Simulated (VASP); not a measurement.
# VW (F-43m) in VASP: reference runs

Aim: a first look at VW with PBE, on the cell as given.

Program: VASP 6.6.1. These are calculated values, not measurements. Logs are shortened: lines on timing, memory, paths and dates and some standing lists are left out, and cuts for length are marked.

**1. The structure**

It takes space group F-43m (No. 216, cubic). The conventional cell has a = 5.313 Å, b = 5.313 Å, c = 5.313 Å, α = 90.00°, β = 90.00°, γ = 90.00°. V (site symmetry -43m) has 4 W at 2.30 Å as nearest neighbours. Around W (site symmetry -43m) lie 4 V at 2.30 Å.

The cell was built by a generator and needn't be a form met in nature.

**2. Single point, PBE, collinear spin, ferromagnetic start**

Contents of INCAR:

```
SYSTEM = VW
ALGO     = Normal         ! electronic algorithm
EDIFF    = 1E-7           ! SCF threshold, eV
ENCUT    = 520            ! plane-wave cutoff, eV
GGA      = PE             ! functional
ISIF     = 2              ! what is computed and relaxed
ISMEAR   = -1             ! smearing method
ISPIN    = 2              ! spin polarisation
LASPH    = .True.         ! aspherical terms in the spheres
LCHARG   = .False.        ! write CHGCAR
LMAXMIX  = 4              ! l up to which the mixer works
LORBIT   = 11             ! projections on sites
LREAL    = .False.        ! projectors in reciprocal space
LWAVE    = .False.        ! write WAVECAR
MAGMOM   = 2 0            ! initial moments
NBANDS   = 24             ! bands
NELM     = 120            ! most SCF steps
PREC     = Accurate       ! precision mode
SIGMA    = 0.05           ! smearing width, eV
```

Contents of KPOINTS:

```
k-points
0
Gamma
  9 9 9
  0 0 0
```

Contents of POSCAR:

```
VW
1.0
    0.0000000000      2.6566447800      2.6566447800
    2.6566447800      0.0000000000      2.6566447800
    2.6566447800      2.6566447800      0.0000000000
V W
1 1
Direct
    0.0000000000      0.0000000000      0.0000000000
    0.2500000000      0.2500000000      0.2500000000
```

Potentials or basis: VASP PAW PBE potentials, release 64 (V_sv, W_sv).

On the command line:

```sh
> cat potpaw_PBE.64/V_sv/POTCAR potpaw_PBE.64/W_sv/POTCAR > POTCAR
> mpirun -np 1 vasp_std > vasp.out
```

OUTCAR:

```text
SYSTEM = VW
   EDIFF = 1E-7
   ENCUT = 520
   GGA = PE
   ISIF = 2
   ISMEAR = -1
   ISPIN = 2
   LASPH = .True.
   LORBIT = 11
   LREAL = .False.
   NELM = 120
   PREC = Accurate

 ion  position               nearest neighbor table
   1  0.000  0.000  0.000-   2 2.30   2 2.30   2 2.30   2 2.30
   2  0.250  0.250  0.250-   1 2.30   1 2.30   1 2.30   1 2.30

  LATTYP: Found a face centered cubic cell.
 ALAT       =     5.3132895600

  Lattice vectors:

 A1 = (   0.0000000000,   2.6566447800,   2.6566447800)
 A2 = (   2.6566447800,   0.0000000000,   2.6566447800)
 A3 = (   2.6566447800,   2.6566447800,   0.0000000000)

Analysis of symmetry for initial positions (statically):
=====================================================================
 Subroutine PRICEL returns:
 Original cell was already a primitive cell.

 Routine SETGRP: Setting up the symmetry group for a
 face centered cubic supercell.

 Subroutine GETGRP returns: Found 24 space group operations
 (whereof 24 operations were pure point group operations)
 out of a pool of 48 trial point group operations.

The static configuration has the point symmetry T_d .

Analysis of symmetry for dynamics (positions and initial velocities):
=====================================================================
 Subroutine PRICEL returns:
 Original cell was already a primitive cell.

 Routine SETGRP: Setting up the symmetry group for a
 face centered cubic supercell.

 Subroutine GETGRP returns: Found 24 space group operations
 (whereof 24 operations were pure point group operations)
 out of a pool of 48 trial point group operations.

The dynamic configuration has the point symmetry T_d .

Analysis of structural, dynamic, and magnetic symmetry:
=====================================================================
 Subroutine PRICEL returns:
 Original cell was already a primitive cell.

 Routine SETGRP: Setting up the symmetry group for a
 face centered cubic supercell.

 Subroutine GETGRP returns: Found 24 space group operations
 (whereof 24 operations were pure point group operations)
 out of a pool of 48 trial point group operations.

The overall configuration has the point symmetry T_d .

 Subroutine INISYM returns: Found 24 space group operations
 (whereof 24 operations are pure point group operations),
 and found     1 'primitive' translations

----------------------------------------------------------------------------------------

                                     Primitive cell

  volume of cell :      37.4999

  direct lattice vectors                    reciprocal lattice vectors
     0.000000000  2.656644780  2.656644780    -0.188207322  0.188207322  0.188207322
     2.656644780  0.000000000  2.656644780     0.188207322 -0.188207322  0.188207322
     2.656644780  2.656644780  0.000000000     0.188207322  0.188207322 -0.188207322

  length of vectors
     3.757063078  3.757063078  3.757063078     0.325984644  0.325984644  0.325984644

  position of ions in fractional coordinates (direct lattice)
     0.000000000  0.000000000  0.000000000
     0.250000000  0.250000000  0.250000000

  ion indices of the primitive-cell ions
   primitive index   ion index
                 1           1
                 2           2

----------------------------------------------------------------------------------------

 KPOINTS: k-points

Automatic generation of k-mesh.
 Grid dimensions read from file:
 generate k-points for:    9    9    9

 Generating k-lattice:

  Cartesian coordinates                     Fractional coordinates (reciprocal lattice)
    -0.020911925  0.020911925  0.020911925     0.111111111  0.000000000  0.000000000
     0.020911925 -0.020911925  0.020911925     0.000000000  0.111111111  0.000000000
     0.020911925  0.020911925 -0.020911925     0.000000000  0.000000000  0.111111111

  Length of vectors
     0.036220516  0.036220516  0.036220516

  Shift w.r.t. Gamma in fractional coordinates (k-lattice)
     0.000000000  0.000000000  0.000000000

 Subroutine IBZKPT returns following result:
 ===========================================

 Found     35 irreducible k-points:

 Following reciprocal coordinates:
            Coordinates               Weight
  0.000000  0.000000  0.000000      1.000000
  0.111111  0.000000  0.000000      8.000000
  0.222222  0.000000  0.000000      8.000000
  0.333333  0.000000  0.000000      8.000000
  0.444444  0.000000  0.000000      8.000000
  0.111111  0.111111  0.000000      6.000000
[... 16 lines left out ...]
 -0.333333  0.333333  0.000000     12.000000
  0.444444  0.444444  0.000000      6.000000
 [... further k-points ...]
   k-points           NKPTS =     35   k-points in BZ     NKDIM =     35   number of bands    NBANDS=     24
   number of dos      NEDOS =    301   number of ions     NIONS =      2
   total plane-waves  NPLWV =  21952
   dimension x,y,z NGX =    28 NGY =   28 NGZ =   28
   dimension x,y,z NGXF=    56 NGYF=   56 NGZF=   56
   ions per type =               1   1
   NGX,Y,Z   is equivalent  to a cutoff of  12.39, 12.39, 12.39 a.u.
   NGXF,Y,Z  is equivalent  to a cutoff of  24.78, 24.78, 24.78 a.u.
 SYSTEM =  VW
   PREC   = accura    normal or accurate (medium, high low for compatibility)
   ISTART =      0    job   : 0-new  1-cont  2-samecut
   ICHARG =      2    charge: 1-file 2-atom 10-const
   ISPIN  =      2    spin polarized calculation?
   LNONCOLLINEAR =      F non collinear calculations
   LSORBIT =      F    spin-orbit coupling
   LASPH  =      T    aspherical Exc in radial PAW
   ENCUT  =  520.0 eV  38.22 Ry    6.18 a.u.   6.99  6.99  6.99*2*pi/ulx,y,z
   NELM   =    120;   NELMIN=  2; NELMDL= -5     # of ELM steps
   EDIFF  = 0.1E-06   stopping-criterion for ELM
   LREAL  =      F    real-space projection
   EDIFFG = 0.1E-05   stopping-criterion for IOM
   NSW    =      0    number of steps for IOM
   IBRION =     -1    ionic relax: 0-MD 1-quasi-New 2-CG
   NFREE  =      0    steps in history (QN), initial steepest desc. (CG)
   ISIF   =      2    stress and relaxation
   ISYM   =      2    0-nonsym 1-usesym 2-fastsym
   POTIM  = 0.5000    time-step for ionic-motion
   TEBEG  =    0.0;   TEEND  =   0.0 temperature during run
   PSTRESS=    0.0 pullay stress
   NELECT =      27.0000    total number of electrons
   NUPDOWN=      -1.0000    fix difference up-down
   EMIN   =  10.00;   EMAX   =-10.00  energy-range for DOS
   EFERMI =   0.00;   METHOD = LEGACY
   ISMEAR =    -1;   SIGMA  =   0.05  broadening in eV -4-tet -1-fermi 0-gaus
   EFERMI_NEDOS =   21; number of points for ismear=-14 and -15
   IALGO  =     38    algorithm
   IMIX   =      4    mixing-type and parameters
     AMIX     =   0.40;   BMIX     =  1.00
     AMIX_MAG =   1.60;   BMIX_MAG =  1.00
  volume/ion in A,a.u.               =      18.75       126.53
  Fermi-wavevector in a.u.,A,eV,Ry     =   1.467301  2.772797 29.292972  2.152973
  Thomas-Fermi vector in A             =   2.582935
   LORBIT       =     11    0 simple, 1 ext, 2 COOP (PROOUT), +10 PAW based schemes
   GGA     = PE    functional components
   LHFCALC =     F    Hartree Fock is set to
   AEXX    =    0.0000 exact exchange contribution
   IVDW    =     0    specifies the selected vdW correction
   LEPSILON=     F    determine dielectric tensor
   LRPA    =     F    only Hartree local field effects (RPA)
 spin polarized calculation
  energy-cutoff  :      520.00
  volume of cell :       37.50
 maximum number of plane-waves:      1022
   NGX = 13   NGY = 13   NGZ = 13

 number of electron      27.0000005 magnetization       0.0003819

 number of electron      27.0000005 magnetization      -0.0000922

 Free energy of the ion-electron system (eV)
  ---------------------------------------------------
  ext. energy  EPLUGINS =         0.00000000
  ---------------------------------------------------
  free energy    TOTEN  =       -16.37030346 eV

  energy without entropy =      -16.34531248  energy(sigma->0) =      -16.35780797

 E-fermi :   7.0375     XC(G=0): -11.5477

 val. band max:        6.9634738422   @ k =  -0.4444   0.3333   0.1111
 cond. band min:       7.0708204032   @ k =  -0.2222   0.1111   0.0000
 fundamental gap:      0.1073465611
 Fermi energy:         7.0374667058

 spin component 1

 k-point     1 :       0.0000    0.0000    0.0000
  band No.  band energies     occupation
      1     -65.7622      1.00000
      2     -56.0810      1.00000
      3     -30.7198      1.00000
      4     -30.7198      1.00000
      5     -30.7198      1.00000
      6     -29.4780      1.00000
[... 16 lines left out ...]
     23      19.9402      0.00000
     24      21.2486      0.00000

 k-point     2 :       0.1111    0.0000    0.0000
  band No.  band energies     occupation
      1     -65.7613      1.00000
      2     -56.0829      1.00000
      3     -30.7395      1.00000
      4     -30.7395      1.00000
      5     -30.7208      1.00000
      6     -29.4792      1.00000
[... 586 lines left out ...]
 k-point    24 :       0.4444    0.4444    0.0000
  band No.  band energies     occupation
      1     -65.7518      1.00000
      2     -56.1024      1.00000
      3     -31.0172      1.00000
      4     -31.0172      1.00000
      5     -30.2259      1.00000
      6     -30.0070      1.00000
[... 16 lines left out ...]
     23      18.6510      0.00000
     24      21.7130      0.00000

 [... further k-points ...]

 spin component 2

 k-point     1 :       0.0000    0.0000    0.0000
  band No.  band energies     occupation
      1     -65.7622      1.00000
      2     -56.0810      1.00000
      3     -30.7198      1.00000
      4     -30.7198      1.00000
      5     -30.7198      1.00000
      6     -29.4781      1.00000
[... 16 lines left out ...]
     23      19.9402      0.00000
     24      21.2486      0.00000

 k-point     2 :       0.1111    0.0000    0.0000
  band No.  band energies     occupation
      1     -65.7613      1.00000
      2     -56.0830      1.00000
      3     -30.7395      1.00000
      4     -30.7395      1.00000
      5     -30.7209      1.00000
      6     -29.4793      1.00000
[... 586 lines left out ...]
 k-point    24 :       0.4444    0.4444    0.0000
  band No.  band energies     occupation
      1     -65.7518      1.00000
      2     -56.1025      1.00000
      3     -31.0172      1.00000
      4     -31.0172      1.00000
      5     -30.2259      1.00000
      6     -30.0070      1.00000
[... 16 lines left out ...]
     23      18.6509      0.00000
     24      21.7131      0.00000

 [... further k-points ...]
[... 5 lines left out ...]
  --------------------------------------------------------------------------------------
  -------------------------------------------------------------------------------------
  Total        4.7011160      4.7011160      4.7011160      0.0000000      0.0000000     -0.0000000
  in kB      200.8542796    200.8542796    200.8542796      0.0000000      0.0000000     -0.0000000
  external PRESSURE =     200.8542796 kB  Pullay stress =       0.0000000 kB

 VOLUME and BASIS-vectors are now :
 -----------------------------------------------------------------------------
  energy-cutoff  :      520.00
  volume of cell :       37.50
      direct lattice vectors                 reciprocal lattice vectors
     0.000000000  2.656644780  2.656644780    -0.188207322  0.188207322  0.188207322
     2.656644780  0.000000000  2.656644780     0.188207322 -0.188207322  0.188207322
     2.656644780  2.656644780  0.000000000     0.188207322  0.188207322 -0.188207322

 POSITION                                       TOTAL-FORCE (eV/Angst)
 -----------------------------------------------------------------------------------
      0.00000      0.00000      0.00000        -0.000000     -0.000000     -0.000000
      1.32832      1.32832      1.32832         0.000000      0.000000      0.000000
 -----------------------------------------------------------------------------------
    total drift:                               -0.000002     -0.000002     -0.000002

  FREE ENERGIE OF THE ION-ELECTRON SYSTEM (eV)
  ---------------------------------------------------
  free  energy   TOTEN  =       -16.3703034635 eV

  energy  without entropy=      -16.3453124761  energy(sigma->0) =      -16.35780797

 total charge

# of ion       s       p       d       tot
------------------------------------------
    1        2.422   6.164   3.530  12.117
    2        2.554   6.055   3.812  12.422
--------------------------------------------------
tot          4.977  12.219   7.342  24.538

 magnetization (x)

# of ion       s       p       d       tot
------------------------------------------
    1       -0.000  -0.000  -0.000  -0.000
    2       -0.000  -0.000  -0.000  -0.000
--------------------------------------------------
tot         -0.000  -0.000  -0.000  -0.000
```

It took 38 s on 1 thread of AMD EPYC 9R45 (Zen 5), shared host; peak memory 0.17 GiB.

What came out:

```
Free energy                                           : -16.3703 eV
Pressure                                              : 20.1 GPa
Band gap on the k mesh                                : none (metal or under the smearing width)
Net moment                                            : 0.00 μB per cell
Valence electrons inside the program's atomic spheres : V 12.12; W 12.42
```

Caveat: so large a pressure means that the cell lies far from this level's equilibrium, or that cutoff or potentials fall short. The run has no spin-orbit coupling, so splittings on W are missing.
